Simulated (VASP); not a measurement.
## Driving VASP from ASE on BW

Do ASE scripts that read BW from different structure formats give one answer, and do several routes find one equilibrium volume? All runs use PBEsol. Left out of this account: at least 1 further run (fields: a reference on another mesh). The start is a cell from a database of measured crystal structures.

Main program and level: VASP 6.6.1; PBEsol; plane waves and PAW (B, W).

### Step 1. Starting point

Symmetry: I4_1/amd, No. 141, tetragonal system. Conventional cell: a = 3.115 Å, b = 3.115 Å, c = 16.930 Å, α = 90.00°, β = 90.00°, γ = 90.00°. Nearest to B lie 2 B at 1.74 Å and 7 W at 2.24 to 2.62 Å. Nearest to W lie 7 B at 2.24 to 2.62 Å. Farther neighbours are not listed.

Coordinates:

```xyz
8
Lattice="0.0000 -3.1150 0.0000 -3.1150 0.0000 0.0000 1.5575 -1.5575 -8.4650" Properties=species:S:1:pos:R:3 pbc="T T T"
B    -1.5575   -1.5575   -2.5056
B     0.0000   -1.5575   -6.7381
B     0.0000   -1.5575   -1.7269
B     0.0000   -3.1150   -5.9594
W    -1.5575   -1.5575   -5.1298
W    -1.5575   -3.1150   -0.8973
W    -1.5575   -3.1150   -7.5677
W     0.0000   -3.1150   -3.3352
```

### Step 2. A single point (PBEsol, through ASE)

A single point through ASE, with the structure read from a POSCAR.

Contents of run.py:

```python
import numpy as np
from ase.calculators.vasp import Vasp
from ase.io import read
from ase.dft.bandgap import bandgap

atoms = read('structure.vasp')

calc = Vasp(
    xc='pbesol',
    pp='PBE',
    prec='Accurate',
    encut=420,
    ediff=1e-06,
    nelm=100,
    ismear=-1,
    sigma=0.05,
    lreal=False,
    algo='Normal',
    nbands=26,
    lasph=True,
    lorbit=11,
    lwave=False,
    lcharg=False,
    kpar=8,
    isif=2,
    pp_version='64',
    setups={'B': '', 'W': ''},
    kpts=(10, 10, 10),
    gamma=True,
    txt='vasp.out',
)
atoms.calc = calc

print("energy (eV):", round(atoms.get_potential_energy(), 6))
print("Fermi level (eV):", round(calc.get_fermi_level(), 4))
print("forces (eV/A):")
print(np.round(atoms.get_forces(), 4))
print("stress (GPa, Voigt, tension positive):", np.round(atoms.get_stress() * 160.21766, 3))
gap, p1, p2 = bandgap(calc, direct=False)
print("gap on the mesh (eV):", round(gap, 4))
```

Contents of structure.vasp:

```
BW
1.0
    0.0000000000     -3.1150000000      0.0000000000
   -3.1150000000      0.0000000000      0.0000000000
    1.5575000000     -1.5575000000     -8.4650000000
B W
4 4
Direct
    0.3520000000      0.6480000000      0.2960000000
    0.1020000000      0.3980000000      0.7960000000
    0.3980000000      0.1020000000      0.2040000000
    0.6480000000      0.3520000000      0.7040000000
    0.1970000000      0.8030000000      0.6060000000
    0.9470000000      0.5530000000      0.1060000000
    0.5530000000      0.9470000000      0.8940000000
    0.8030000000      0.1970000000      0.3940000000
```

Potentials, in the order of the species: B and W (PBE family, release 64).

Command:

```
$ export ASE_VASP_COMMAND="mpirun -np 8 vasp_std"
$ python run.py
```

The program printed:

```text
energy (eV): -86.540801
Fermi level (eV): 9.3137
forces (eV/A):
[[ 0.     -0.     -2.1064]
 [ 0.     -0.     -2.1064]
 [-0.      0.      2.1064]
 [-0.      0.      2.1064]
 [ 0.     -0.      0.6243]
 [ 0.     -0.      0.6243]
 [-0.      0.     -0.6243]
 [-0.      0.     -0.6243]]
stress (GPa, Voigt, tension positive): [-0.929 -0.929 -6.04  -0.    -0.    -0.   ]
gap on the mesh (eV): 0.0
```

It took 15 s on 8 MPI ranks of Intel Xeon 6975P-C (Granite Rapids), shared host; peak memory 2.1 GiB; 97 s of CPU time.

Lines that name or quote the potential files are left out of all logs, and their timing lines are given in words.

The INCAR that ASE wrote:

```
ENCUT = 420.000000
SIGMA = 0.050000
EDIFF = 1.00e-06
ALGO = Normal
GGA = PS
PREC = Accurate
ISIF = 2
ISMEAR = -1
KPAR = 8
LORBIT = 11
NBANDS = 26
NELM = 100
LASPH = .TRUE.
LCHARG = .FALSE.
LWAVE = .FALSE.
LREAL = .FALSE.
```

The KPOINTS that ASE wrote:

```
KPOINTS created by Atomic Simulation Environment
0
Gamma
10 10 10
0 0 0
```

VASP's own log, vasp.out:

```text
[banner, memory and clock lines left out]
running    8 mpi-ranks, on    1 nodes
 distrk:  each k-point on    1 cores,    8 groups
 distr:  one band on    1 cores,    1 groups

 POSCAR found type information on POSCAR B W
 POSCAR found :  2 types and       8 ions
|                                                                             |
|           W    W    AA    RRRRR   N    N  II  N    N   GGGG   !!!           |
|           W    W   A  A   R    R  NN   N  II  NN   N  G    G  !!!           |
|           W    W  A    A  R    R  N N  N  II  N N  N  G       !!!           |
|           W WW W  AAAAAA  RRRRR   N  N N  II  N  N N  G  GGG   !            |
|           WW  WW  A    A  R   R   N   NN  II  N   NN  G    G                |
|           W    W  A    A  R    R  N    N  II  N    N   GGGG   !!!           |
|                                                                             |
|     For optimal performance we recommend to set                             |
|       NCORE = 2 up to number-of-cores-per-socket                            |
|     NCORE specifies how many cores store one orbital (NPAR=cpu/NCORE).      |
|     This setting can greatly improve the performance of VASP for DFT.       |
|     The default, NCORE=1 might be grossly inefficient on modern             |
|     multi-core architectures or massively parallel machines. Do your        |
|     Unfortunately you need to use the default for GW and RPA                |
|     calculations (for HF NCORE is supported but not extensively tested      |
|     yet).                                                                   |
|                                                                             |

|                                                                             |
|               ----> ADVICE to this user running VASP <----                  |
|                                                                             |
|     You enforced a specific xc type in the INCAR file but a different       |
|     [... a line on the potential file left out ...]
|     I HOPE YOU KNOW WHAT YOU ARE DOING!                                     |
|                                                                             |

 LDA part: xc-table for (Slater+PW92), standard interpolation
 POSCAR, INCAR and KPOINTS ok, starting setup
 FFT: planning ... GRIDC
 FFT: planning ... GRID_SOFT
 FFT: planning ... GRID
 WAVECAR not read
 entering main loop
       N       E                     dE             d eps       ncg     rms          rms(c)
DAV:   1     0.913748857273E+02    0.91375E+02   -0.14596E+04  5304   0.107E+03
DAV:   2    -0.829906119020E+02   -0.17437E+03   -0.16644E+03  6292   0.283E+02
DAV:   3    -0.951806539323E+02   -0.12190E+02   -0.11814E+02  7680   0.603E+01
DAV:   4    -0.954717137727E+02   -0.29106E+00   -0.28880E+00  7190   0.932E+00
DAV:   5    -0.954790694262E+02   -0.73557E-02   -0.73443E-02  7590   0.133E+00    0.607E+01
DAV:   6    -0.868908259208E+02    0.85882E+01   -0.38854E+01  7086   0.272E+01    0.247E+01
DAV:   7    -0.866193736892E+02    0.27145E+00   -0.39924E+00  7194   0.107E+01    0.760E+00
DAV:   8    -0.865575348544E+02    0.61839E-01   -0.12731E-01  6586   0.209E+00    0.635E-01
DAV:   9    -0.865534750395E+02    0.40598E-02   -0.13910E-02  7008   0.580E-01    0.141E-01
DAV:  10    -0.865532779610E+02    0.19708E-03   -0.19686E-03  6682   0.229E-01    0.420E-02
DAV:  11    -0.865532617143E+02    0.16247E-04   -0.32338E-04  6528   0.876E-02    0.258E-02
DAV:  12    -0.865532584437E+02    0.32706E-05   -0.98835E-06  7104   0.180E-02    0.492E-03
DAV:  13    -0.865532575930E+02    0.85075E-06   -0.45510E-06  6190   0.988E-03
   1 F= -.86553258E+02 E0= -.86540801E+02  d E =-.249137E-01
```

Parts of OUTCAR (step 2):

```text
ion  position               nearest neighbor table
   1  0.352  0.648  0.296-   3 1.74   3 1.74   6 2.24   6 2.24   8 2.35   8 2.35   8 2.35   8 2.35
                             5 2.62
   2  0.102  0.398  0.796-   4 1.74   4 1.74   5 2.24   5 2.24   7 2.35   7 2.35   7 2.35   7 2.35
                             6 2.62
   3  0.398  0.102  0.204-   1 1.74   1 1.74   8 2.24   8 2.24   6 2.35   6 2.35   6 2.35   6 2.35
                             7 2.62
   4  0.648  0.352  0.704-   2 1.74   2 1.74   7 2.24   7 2.24   5 2.35   5 2.35   5 2.35   5 2.35
                             8 2.62
   5  0.197  0.803  0.606-   2 2.24   2 2.24   4 2.35   4 2.35   4 2.35   4 2.35   1 2.62   8 2.84
                             8 2.84   8 2.84   8 2.84   7 2.89   7 2.89
   6  0.947  0.553  0.106-   1 2.24   1 2.24   3 2.35   3 2.35   3 2.35   3 2.35   2 2.62   7 2.84
                             7 2.84   7 2.84   7 2.84   8 2.89   8 2.89
   7  0.553  0.947  0.894-   4 2.24   4 2.24   2 2.35   2 2.35   2 2.35   2 2.35   3 2.62   6 2.84
                             6 2.84   6 2.84   6 2.84   5 2.89   5 2.89
   8  0.803  0.197  0.394-   3 2.24   3 2.24   1 2.35   1 2.35   1 2.35   1 2.35   4 2.62   5 2.84
                             5 2.84   5 2.84   5 2.84   6 2.89   6 2.89

  LATTYP: Found a body centered tetragonal cell.
 ALAT       =     3.1150000000
 C/A-ratio  =     5.4349919743

 Subroutine GETGRP returns: Found 16 space group operations
 (whereof  8 operations were pure point group operations)

The static configuration has the point symmetry D_2d.
 The point group associated with its full space group is D_4h.

 Found    102 irreducible k-points:

   k-points           NKPTS =    102   k-points in BZ     NKDIM =    102   number of bands    NBANDS=     26

   dimension x,y,z NGX =    24 NGY =   24 NGZ =   60
   dimension x,y,z NGXF=    48 NGYF=   48 NGZF=  120

   ENCUT  =  420.0 eV  30.87 Ry    5.56 a.u.   5.21  5.21 14.62*2*pi/ulx,y,z

   NELECT =      36.0000    total number of electrons

 k-points in reciprocal lattice and weights: KPOINTS created by Atomic Simulation Env
   0.00000000  0.00000000  0.00000000       0.001
   0.10000000  0.00000000  0.00000000       0.008
   0.20000000  0.00000000  0.00000000       0.008
   0.30000000  0.00000000  0.00000000       0.008
   0.40000000  0.00000000  0.00000000       0.008
   0.50000000  0.00000000  0.00000000       0.004
   0.10000000  0.10000000  0.00000000       0.004
   0.20000000  0.10000000  0.00000000       0.016
   0.30000000  0.10000000  0.00000000       0.016
[...]
-0.10000000  0.10000000  0.40000000       0.004
   0.00000000  0.00000000  0.50000000       0.001

 average (electrostatic) potential at core
       1 -24.2954       2 -24.2954       3 -24.2954       4 -24.2954       5 -36.5396
       6 -36.5396       7 -36.5396       8 -36.5396

 E-fermi :   9.3137

 k-point     1 :       0.0000    0.0000    0.0000
  band No.  band energies     occupation
    ...
     13       5.5603      2.00000
     14       5.9708      2.00000
     15       8.2149      2.00000
     16       8.2149      2.00000
     17       8.7321      1.99998
     18       9.4507      0.12122
     19       9.5845      0.00885
     20       9.6567      0.00210
     21       9.6567      0.00210
     22       9.9615      0.00000
    ...

 k-point     2 :       0.1000    0.0000    0.0000
  band No.  band energies     occupation
    ...
     15       7.6393      2.00000
     16       8.1434      2.00000
     17       8.5700      2.00000
     18       8.9609      1.99828
     19       9.3550      0.60850
     20       9.5394      0.02165
     21       9.6178      0.00455
     22      10.1560      0.00000
     23      10.8537      0.00000
     24      11.5442      0.00000
    ...

 k-point     3 :       0.2000    0.0000    0.0000
  band No.  band energies     occupation
    ...
     16       8.0757      2.00000
     17       8.2475      2.00000
     18       8.5058      2.00000
     19       8.7569      1.99997
     20       9.0101      1.99539
     21       9.5894      0.00803
     22      10.3951      0.00000
     23      10.8580      0.00000
     24      10.9377      0.00000
     25      11.9339      0.00000
    ...

  Total        0.4762668      0.4762668      3.0963736      0.0000000      0.0000000      0.0000000
  in kB        9.2900448      9.2900448     60.3977663      0.0000000      0.0000000      0.0000000
  external PRESSURE =      26.3259520 kB  Pullay stress =       0.0000000 kB

  energy-cutoff  :      420.00
  volume of cell :       82.14
      direct lattice vectors                 reciprocal lattice vectors
     0.000000000 -3.115000000  0.000000000     0.000000000 -0.321027287  0.059066745
    -3.115000000  0.000000000  0.000000000    -0.321027287  0.000000000 -0.059066745
     1.557500000 -1.557500000 -8.465000000     0.000000000  0.000000000 -0.118133491

 POSITION                                       TOTAL-FORCE (eV/Angst)
 -----------------------------------------------------------------------------------
     -1.55750     -1.55750     -2.50564         0.000000     -0.000000     -2.106352
     -0.00000     -1.55750     -6.73814         0.000000     -0.000000     -2.106352
      0.00000     -1.55750     -1.72686        -0.000000      0.000000      2.106352
      0.00000     -3.11500     -5.95936        -0.000000      0.000000      2.106352
     -1.55750     -1.55750     -5.12979         0.000000     -0.000000      0.624293
     -1.55750     -3.11500     -0.89729         0.000000     -0.000000      0.624293
     -1.55750     -3.11500     -7.56771        -0.000000      0.000000     -0.624293
     -0.00000     -3.11500     -3.33521        -0.000000      0.000000     -0.624293
 -----------------------------------------------------------------------------------
    total drift:                                0.000000     -0.000000      0.000000

  FREE ENERGIE OF THE ION-ELECTRON SYSTEM (eV)
  ---------------------------------------------------
  free  energy   TOTEN  =       -86.5532575930 eV

  energy  without entropy=      -86.5283439341  energy(sigma->0) =      -86.54080076

 total charge
# of ion       s       p       d       tot
------------------------------------------
    1        0.674   1.315   0.000   1.989
    2        0.674   1.315   0.000   1.989
    3        0.674   1.315   0.000   1.989
    4        0.674   1.315   0.000   1.989
    5        0.587   0.771   4.453   5.811
    6        0.587   0.771   4.453   5.811
    7        0.587   0.771   4.453   5.811
    8        0.587   0.771   4.453   5.811
--------------------------------------------------
tot          5.046   8.345  17.811  31.202

[... 3 further parts left out ...]
```

The PAW data sets were made with PBE, which is usual practice but a small mismatch for other functionals. At this level the cell is under a pressure of 2.6 GPa, so at these settings it is away from equilibrium. The data set W keeps the semicore shell frozen, which is cheaper and a little less accurate.

Numbers from this step:

```yaml
scf_cycles: 13
electrons: 36
bands: 26
irreducible_k_points: 102
symmetry_operations: 16
free_energy_toten: -86.5533 eV
energy_at_zero_smearing: -86.5408 eV
fermi_energy: 9.314 eV
pressure: 2.633 GPa
metallic_judged_on_the_points_sampled: yes
```

Force by atom:

| atom | x (eV/Å) | y (eV/Å) | z (eV/Å) | size |
| --- | --- | --- | --- | --- |
| B1 | 0.00 | 0.00 | -2.11 | 2.11 |
| B2 | 0.00 | 0.00 | -2.11 | 2.11 |
| B3 | 0.00 | 0.00 | 2.11 | 2.11 |
| B4 | 0.00 | 0.00 | 2.11 | 2.11 |
| W5 | 0.00 | 0.00 | 0.62 | 0.62 |
| W6 | 0.00 | 0.00 | 0.62 | 0.62 |
| W7 | 0.00 | 0.00 | -0.62 | 0.62 |
| W8 | 0.00 | 0.00 | -0.62 | 0.62 |

The pressure is 2.63 GPa and the largest force 2.106 eV/Å, so the cell is not at a minimum at these settings.

(Continued in part 2 of 4.)

[Lines on the potential files, build, host, timing and source positions are cut from VASP's logs without a mark.]

[Logs are printed without paths, hosts, clocks, repeated set-up lines and the standing remarks that a program may print on its own settings, such as how far it seeks lower states.]

[Hosts, paths, dates, database ids (printed as entryN), source tags and the programs' standing remarks are cut or masked in the printed files.]

[A measured line is paired with the nearest computed mode of its activity, which favours agreement.]

[In band tables of VASP the shares of atoms and orbitals are scaled to a sum of 1 inside the atoms' spheres.]
